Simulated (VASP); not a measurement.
Level of theory: PBE GGA + U (Dudarev), VASP's PBE PAW potentials (set 64) (plane waves; VASP).

A VASP calculation is set up with these files.

File POSCAR:
```
NiO
1
    4.1800000000     2.0900000000     2.0900000000
    2.0900000000     4.1800000000     2.0900000000
    2.0900000000     2.0900000000     4.1800000000
Ni O
2 2
Direct
  0.0000000000   0.0000000000   0.0000000000
  0.5000000000   0.5000000000   0.5000000000
  0.2500000000   0.2500000000   0.2500000000
  0.7500000000   0.7500000000   0.7500000000
```

KPOINTS:
```
Automatic mesh
0
G
 8 8 8
```

### INCAR
```
! general
SYSTEM   =NiO
PREC     =Accurate
ENCUT    =520   ! plane-wave cut-off (eV)
LREAL    =F   ! projection in real space or not
LASPH    =T   ! aspherical one-centre terms

! electronic loop
EDIFF    =1E-6   ! SCF stop (eV)
NELM     =100
ALGO     =Normal
LMAXMIX  =4   ! l cut-off of mixed one-centre charges

! smearing
ISMEAR   =0   ! Gaussian
SIGMA    =0.05   ! width (eV)

! functional
GGA      =PE   ! PBE

! spin
ISPIN    =2
MAGMOM   =2.0 -2.0 2*0.0

! DFT+U
LDAU     =T
LDAUTYPE =2
LDAUL    =2 -1
LDAUU    =6.2 0
LDAUJ    =0 0
LDAUPRINT=1

! ions
IBRION   =2   ! conjugate gradients
NSW      =60
ISIF     =3   ! ions, shape and volume
EDIFFG   =-0.02   ! ionic stop

! output
LWAVE    =F
LCHARG   =F
LORBIT   =10
```

POTCAR, in this order: Ni O (PBE.64 set). Program: vasp_std.

Task: What will the output report for the number of irreducible k-points (NKPTS), number of bands (NBANDS), largest plane-wave count, number of space-group operations, FFT grid (NGX, NGY, NGZ)?

Result: 
| Property | Value |
|---|---|
| number of irreducible k-points (NKPTS) | 65 |
| number of bands (NBANDS) | 20 |
| largest plane-wave count | 1017 |
| number of space-group operations | 12 |
| FFT grid (NGX, NGY, NGZ) | 40 × 40 × 40 |

The compound is NiO in the rock salt, AFM-II order structure. This run relaxes it. Symmetry was kept, so distortions that lower it aren't found. The start is the ideal, undistorted rock salt cell.
